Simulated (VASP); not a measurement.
The system is TaPbO4.

```
Ta Pb O
1.0
     3.79773    0.00000    0.00000
     0.00000    3.79773    0.00000
     0.00000    0.00000    5.48193
Ta Pb O
1 1 4
Cartesian
  0.0000 0.0000 2.7410
  1.8989 1.8989 0.0000
  1.8989 0.0000 1.4568
  1.8989 0.0000 4.0252
  0.0000 1.8989 4.0252
  0.0000 1.8989 1.4568
```

The cell was built by a generator and needn't be a form met in nature.

- Program: VASP 6.6.1
- Task: relaxation of cell and atoms
- Functional: PBE
- Potentials or basis: VASP PAW PBE potentials, release 64 (Ta_pv, Pb_d, O)
- Cutoff: 520 eV
- k mesh: 4 × 4 × 3
- Occupations: gaussian, width 0.15 eV
- Spin: no spin polarisation

At the start: pressure -18.2 GPa; volume 13.18 Å³/atom.

Where does the relaxation end?

Over 8 steps the energy falls by 149.5 meV/atom and the volume is 11.98 Å³/atom (-9.1 %); space group P4/mmm (No. 123, to 0.05 Å).

The path:
```csv
step,energy change (eV),largest force (eV/Å),pressure (GPa),volume (Å³)
1,0.0000,1.6753,-18.20,79.06
2,-0.0881,0.5660,32.86,63.13
3,-0.7434,0.7977,2.46,70.12
4,-0.7439,0.7735,2.77,69.95
5,-0.8708,0.2697,1.75,70.83
6,-0.8953,0.0550,1.40,71.45
7,-0.8926,0.0791,-1.85,72.59
8,-0.8972,0.0036,-0.21,71.88
```

Final structure:
```cif
data_structure
_symmetry_space_group_name_H-M 'P 1'
_symmetry_Int_Tables_number 1
_cell_length_a 3.6181
_cell_length_b 3.6181
_cell_length_c 5.4910
_cell_angle_alpha 90.000
_cell_angle_beta 90.000
_cell_angle_gamma 90.000
_cell_volume 71.88
loop_
_atom_site_label
_atom_site_type_symbol
_atom_site_fract_x
_atom_site_fract_y
_atom_site_fract_z
_atom_site_occupancy
Ta1 Ta 0.00000 0.00000 0.50000 1
Pb1 Pb 0.50000 0.50000 0.00000 1
O1 O 0.50000 0.00000 0.28594 1
O2 O 0.50000 0.00000 0.71406 1
O3 O 0.00000 0.50000 0.71406 1
O4 O 0.00000 0.50000 0.28594 1
```

Caveat: the k mesh is coarse (spacing up to 0.41 Å⁻¹), so the values aren't converged; an odd number of electrons without spin polarisation forces a metal; a magnetic or distorted state may lie lower.

Cost: the PBE cell relaxation behind this (6 atoms in its input) took 28 s on 2 MPI ranks of AMD EPYC 9R45 (Zen 5). The command was `mpirun -np 2 vasp_std > vasp.out`. The host was shared with other jobs.
